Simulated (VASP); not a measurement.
OSZICAR of a VASP run on Au:

**OSZICAR**
```
       N       E                     dE             d eps       ncg     rms           ort
SDA:   1    -0.184891083126E+00   -0.18489E+00    0.00000E+00    10   0.349E-07   0.000E+00
SDA:   2    -0.184891094184E+00   -0.11058E-07   -0.12873E-07    10   0.636E-08  -0.105E-07
   1 F= -.18514420E+00 E0= -.18514420E+00  d E =-.111210E-11  mag=     1.0000
```

Question: Which electronic solver shows in the log?

Answer: It is steepest descent (the opening step of the all-band solvers). The INCAR had ALGO = All.

Question: How was spin treated?

Answer: Collinear spin (ISPIN = 2): the summary line carries one mag value, 1.00 μB in the cell.

Question: Can the final energy be trusted as converged?

Answer: The run converged. It stopped with EDIFF = 1E-6, NELM = 200 (PBE GGA with D3 dispersion (Becke-Johnson damping), plane waves, VASP's PBE PAW potentials (set 64)). It took only two steps because it started from the orbitals of an earlier run.

The cell is a free atom in a box. The total moment is imposed (NUPDOWN = 1) and fits gold's ground state, with a full 5d shell and one 6s electron.
